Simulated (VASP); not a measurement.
# LuAs (F-43m) in VASP: notebook

LuAs is run at these levels: PBE; tasks: single point.

Everything below comes from runs of VASP 6.6.1. Logs are shortened: lines on timing, memory, paths and dates and some standing lists are left out, and cuts for length are marked.

### Step 1. The cell of the first run

Symmetry: F-43m, No. 216, cubic system. Conventional cell: a = 6.351 Å, b = 6.351 Å, c = 6.351 Å, α = 90.00°, β = 90.00°, γ = 90.00°. Within 3.6 Å of Lu (site symmetry -43m) lie 4 As at 2.75 Å. As (site symmetry -43m) has 4 Lu at 2.75 Å within 3.6 Å.

### Step 2. Single point, PBE (32.02 Å³/atom)

INCAR

```
  ALGO = Normal
  EDIFF = 1E-6
  ENCUT = 600
  GGA = PE
  GGA_COMPAT = False
  ISIF = 2
  ISMEAR = 0
  LASPH = True
  LCHARG = False
  LREAL = False
  LWAVE = False
  NBANDS = 22
  NELM = 120
  PREC = Accurate
  SIGMA = 0.05
```

KPOINTS

```
k-points
0
Gamma
  10 10 10
```

POSCAR

```
LuAs
1.0
    0.0000000000      3.1755321148      3.1755321148
    3.1755321148      0.0000000000      3.1755321148
    3.1755321148      3.1755321148      0.0000000000
Lu As
1 1
Direct
    0.0000000000      0.0000000000      0.0000000000
    0.2500000000      0.2500000000      0.2500000000
```

Potentials or basis: VASP PAW PBE potentials, release 64 (Lu, As).

On the command line:

```sh
cat potpaw_PBE.64/Lu/POTCAR potpaw_PBE.64/As/POTCAR > POTCAR
mpirun -np 1 vasp_std > vasp.out
```

OUTCAR:

```text
EDIFF = 1E-6
   ENCUT = 600
   GGA = PE
   ISIF = 2
   ISMEAR = 0
   LASPH = True
   LREAL = False
   NELM = 120
   PREC = Accurate

 ion  position               nearest neighbor table
   1  0.000  0.000  0.000-   2 2.75   2 2.75   2 2.75   2 2.75
   2  0.250  0.250  0.250-   1 2.75   1 2.75   1 2.75   1 2.75

  LATTYP: Found a face centered cubic cell.
 ALAT       =     6.3510642296

  Lattice vectors:

 A1 = (   0.0000000000,   3.1755321148,   3.1755321148)
 A2 = (   3.1755321148,   0.0000000000,   3.1755321148)
 A3 = (   3.1755321148,   3.1755321148,   0.0000000000)

Analysis of symmetry for initial positions (statically):
=====================================================================
 Subroutine PRICEL returns:
 Original cell was already a primitive cell.

 Routine SETGRP: Setting up the symmetry group for a
 face centered cubic supercell.

 Subroutine GETGRP returns: Found 24 space group operations
 (whereof 24 operations were pure point group operations)
 out of a pool of 48 trial point group operations.

The static configuration has the point symmetry T_d .

Analysis of symmetry for dynamics (positions and initial velocities):
=====================================================================
 Subroutine PRICEL returns:
 Original cell was already a primitive cell.

 Routine SETGRP: Setting up the symmetry group for a
 face centered cubic supercell.

 Subroutine GETGRP returns: Found 24 space group operations
 (whereof 24 operations were pure point group operations)
 out of a pool of 48 trial point group operations.

The dynamic configuration has the point symmetry T_d .

 Subroutine INISYM returns: Found 24 space group operations
 (whereof 24 operations are pure point group operations),
 and found     1 'primitive' translations

----------------------------------------------------------------------------------------

                                     Primitive cell

  volume of cell :      64.0442

  direct lattice vectors                    reciprocal lattice vectors
     0.000000000  3.175532115  3.175532115    -0.157453926  0.157453926  0.157453926
     3.175532115  0.000000000  3.175532115     0.157453926 -0.157453926  0.157453926
     3.175532115  3.175532115  0.000000000     0.157453926  0.157453926 -0.157453926

  length of vectors
     4.490880585  4.490880585  4.490880585     0.272718200  0.272718200  0.272718200

  position of ions in fractional coordinates (direct lattice)
     0.000000000  0.000000000  0.000000000
     0.250000000  0.250000000  0.250000000

  ion indices of the primitive-cell ions
   primitive index   ion index
                 1           1
                 2           2

----------------------------------------------------------------------------------------

 KPOINTS: k-points

Automatic generation of k-mesh.
 Grid dimensions read from file:
 generate k-points for:   10   10   10

 Generating k-lattice:

  Cartesian coordinates                     Fractional coordinates (reciprocal lattice)
    -0.015745393  0.015745393  0.015745393     0.100000000  0.000000000  0.000000000
     0.015745393 -0.015745393  0.015745393     0.000000000  0.100000000  0.000000000
     0.015745393  0.015745393 -0.015745393     0.000000000  0.000000000  0.100000000

  Length of vectors
     0.027271820  0.027271820  0.027271820

  Shift w.r.t. Gamma in fractional coordinates (k-lattice)
     0.000000000  0.000000000  0.000000000

 Subroutine IBZKPT returns following result:
 ===========================================

 Found     47 irreducible k-points:

 Following reciprocal coordinates:
            Coordinates               Weight
  0.000000  0.000000  0.000000      1.000000
  0.100000  0.000000  0.000000      8.000000
  0.200000  0.000000  0.000000      8.000000
  0.300000  0.000000  0.000000      8.000000
  0.400000  0.000000  0.000000      8.000000
  0.500000  0.000000  0.000000      4.000000
[... 16 lines left out ...]
  0.300000  0.300000  0.000000      6.000000
  0.400000  0.300000  0.000000     24.000000
 [... further k-points ...]
   k-points           NKPTS =     47   k-points in BZ     NKDIM =     47   number of bands    NBANDS=     22
   number of dos      NEDOS =    301   number of ions     NIONS =      2
   total plane-waves  NPLWV =  46656
   dimension x,y,z NGX =    36 NGY =   36 NGZ =   36
   dimension x,y,z NGXF=    72 NGYF=   72 NGZF=   72
   ions per type =               1   1
   NGX,Y,Z   is equivalent  to a cutoff of  13.33, 13.33, 13.33 a.u.
   NGXF,Y,Z  is equivalent  to a cutoff of  26.65, 26.65, 26.65 a.u.
 SYSTEM =  unknown system
   PREC   = accura    normal or accurate (medium, high low for compatibility)
   ISTART =      0    job   : 0-new  1-cont  2-samecut
   ICHARG =      2    charge: 1-file 2-atom 10-const
   ISPIN  =      1    spin polarized calculation?
   LNONCOLLINEAR =      F non collinear calculations
   LSORBIT =      F    spin-orbit coupling
   LASPH  =      T    aspherical Exc in radial PAW
   ENCUT  =  600.0 eV  44.10 Ry    6.64 a.u.   8.97  8.97  8.97*2*pi/ulx,y,z
   NELM   =    120;   NELMIN=  2; NELMDL= -5     # of ELM steps
   EDIFF  = 0.1E-05   stopping-criterion for ELM
   LREAL  =      F    real-space projection
   EDIFFG = 0.1E-04   stopping-criterion for IOM
   NSW    =      0    number of steps for IOM
   IBRION =     -1    ionic relax: 0-MD 1-quasi-New 2-CG
   NFREE  =      0    steps in history (QN), initial steepest desc. (CG)
   ISIF   =      2    stress and relaxation
   ISYM   =      2    0-nonsym 1-usesym 2-fastsym
   POTIM  = 0.5000    time-step for ionic-motion
   TEBEG  =    0.0;   TEEND  =   0.0 temperature during run
   PSTRESS=    0.0 pullay stress
   NELECT =      30.0000    total number of electrons
   NUPDOWN=      -1.0000    fix difference up-down
   EMIN   =  10.00;   EMAX   =-10.00  energy-range for DOS
   EFERMI =   0.00;   METHOD = LEGACY
   ISMEAR =     0;   SIGMA  =   0.05  broadening in eV -4-tet -1-fermi 0-gaus
   EFERMI_NEDOS =   21; number of points for ismear=-14 and -15
   IALGO  =     38    algorithm
   IMIX   =      4    mixing-type and parameters
     AMIX     =   0.40;   BMIX     =  1.00
     AMIX_MAG =   1.60;   BMIX_MAG =  1.00
  volume/ion in A,a.u.               =      32.02       216.10
  Fermi-wavevector in a.u.,A,eV,Ry     =   1.271419  2.402634 21.993908  1.616507
  Thomas-Fermi vector in A             =   2.404353
   LORBIT       =      0    0 simple, 1 ext, 2 COOP (PROOUT), +10 PAW based schemes
   GGA     = PE    functional components
   LHFCALC =     F    Hartree Fock is set to
   AEXX    =    0.0000 exact exchange contribution
   IVDW    =     0    specifies the selected vdW correction
   LEPSILON=     F    determine dielectric tensor
   LRPA    =     F    only Hartree local field effects (RPA)
 non-spin polarized calculation
 Gauss-broadening in eV      SIGMA  =   0.05
  energy-cutoff  :      600.00
  volume of cell :       64.04
 maximum number of plane-waves:      2162
   NGX = 17   NGY = 17   NGZ = 17

 number of electron      29.9999996 magnetization

 Free energy of the ion-electron system (eV)
  ---------------------------------------------------
  ext. energy  EPLUGINS =         0.00000000
  ---------------------------------------------------
  free energy    TOTEN  =       -11.04205390 eV

  energy without entropy =      -11.04205390  energy(sigma->0) =      -11.04205390

 E-fermi :   0.8660     XC(G=0):  -8.9247

 val. band max:        0.5848029110   @ k =   0.5000   0.5000   0.0000
 cond. band min:       2.2459599972   @ k =   0.5000   0.5000   0.0000
 fundamental gap:      1.6611570863
 Fermi energy:         0.8659574348

 k-point     1 :       0.0000    0.0000    0.0000
  band No.  band energies     occupation
      1     -54.8210      2.00000
      2     -25.4775      2.00000
      3     -25.4775      2.00000
      4     -25.4775      2.00000
      5      -8.7898      2.00000
      6      -3.4959      2.00000
[... 14 lines left out ...]
     21       8.0295      0.00000
     22       9.2988      0.00000

 k-point     2 :       0.1000    0.0000    0.0000
  band No.  band energies     occupation
      1     -54.8209      2.00000
      2     -25.4816      2.00000
      3     -25.4781      2.00000
      4     -25.4781      2.00000
      5      -8.7298      2.00000
      6      -3.4959      2.00000
[... 14 lines left out ...]
     21       8.1235      0.00000
     22       8.7802      0.00000

 k-point     3 :       0.2000    0.0000    0.0000
  band No.  band energies     occupation
      1     -54.8208      2.00000
      2     -25.4921      2.00000
      3     -25.4797      2.00000
      4     -25.4797      2.00000
      5      -8.5682      2.00000
      6      -3.4956      2.00000
[... 14 lines left out ...]
     21       7.9014      0.00000
     22       8.2033      0.00000

 k-point     4 :       0.3000    0.0000    0.0000
  band No.  band energies     occupation
      1     -54.8206      2.00000
      2     -25.5050      2.00000
      3     -25.4816      2.00000
      4     -25.4816      2.00000
      5      -8.3585      2.00000
      6      -3.4941      2.00000
[... 14 lines left out ...]
     21       7.2021      0.00000
     22       8.3227      0.00000

 k-point     5 :       0.4000    0.0000    0.0000
  band No.  band energies     occupation
      1     -54.8204      2.00000
      2     -25.5154      2.00000
      3     -25.4832      2.00000
      4     -25.4832      2.00000
      5      -8.1798      2.00000
      6      -3.4930      2.00000
[... 417 lines left out ...]
 k-point    22 :      -0.2000    0.2000    0.0000
  band No.  band energies     occupation
      1     -54.8205      2.00000
      2     -25.5038      2.00000
      3     -25.4886      2.00000
      4     -25.4816      2.00000
      5      -8.2857      2.00000
      6      -3.4997      2.00000
[... 14 lines left out ...]
     21       7.7471      0.00000
     22       8.3849      0.00000

 k-point    23 :       0.3000    0.3000    0.0000
  band No.  band energies     occupation
      1     -54.8204      2.00000
      2     -25.5054      2.00000
      3     -25.4873      2.00000
      4     -25.4873      2.00000
      5      -8.2110      2.00000
      6      -3.4989      2.00000
[... 14 lines left out ...]
     21       6.6260      0.00000
     22       9.1801      0.00000

 k-point    24 :       0.4000    0.3000    0.0000
  band No.  band energies     occupation
      1     -54.8203      2.00000
      2     -25.5115      2.00000
      3     -25.4901      2.00000
      4     -25.4890      2.00000
      5      -8.0681      2.00000
      6      -3.5025      2.00000
[... 14 lines left out ...]
     21       7.5114      0.00000
     22       9.3962      0.00000

 [... further k-points ...]

------------------------ aborting loop because EDIFF is reached ----------------------------------------

  FORCE on cell =-STRESS in cart. coord.  units (eV):
  Direction    XX          YY          ZZ          XY          YZ          ZX
  --------------------------------------------------------------------------------------
  -------------------------------------------------------------------------------------
  Total        0.0805942      0.0805942      0.0805942      0.0000000      0.0000000      0.0000000
  in kB        2.0162047      2.0162047      2.0162047      0.0000000      0.0000000      0.0000000
  external PRESSURE =       2.0162047 kB  Pullay stress =       0.0000000 kB

 VOLUME and BASIS-vectors are now :
 -----------------------------------------------------------------------------
  energy-cutoff  :      600.00
  volume of cell :       64.04
      direct lattice vectors                 reciprocal lattice vectors
     0.000000000  3.175532115  3.175532115    -0.157453926  0.157453926  0.157453926
     3.175532115  0.000000000  3.175532115     0.157453926 -0.157453926  0.157453926
     3.175532115  3.175532115  0.000000000     0.157453926  0.157453926 -0.157453926

 POSITION                                       TOTAL-FORCE (eV/Angst)
 -----------------------------------------------------------------------------------
      0.00000      0.00000      0.00000         0.000000      0.000000      0.000000
      1.58777      1.58777      1.58777        -0.000000     -0.000000     -0.000000
 -----------------------------------------------------------------------------------
    total drift:                                0.000000      0.000000      0.000000

  FREE ENERGIE OF THE ION-ELECTRON SYSTEM (eV)
  ---------------------------------------------------
  free  energy   TOTEN  =       -11.0420538987 eV

  energy  without entropy=      -11.0420538987  energy(sigma->0) =      -11.04205390
```

Run time: 64 s. Hardware: 1 thread of Intel Xeon 8481C, shared host; peak memory 0.27 GiB.

What came out:

```
Free energy            : -11.0421 eV
Pressure               : 0.2 GPa
Band gap on the k mesh : 1.66 eV
```

Caveat: spin-orbit coupling is left out, which moves the levels of the heavy elements. A k mesh can miss the band edges.

(Part 1 of 2 ends here.)
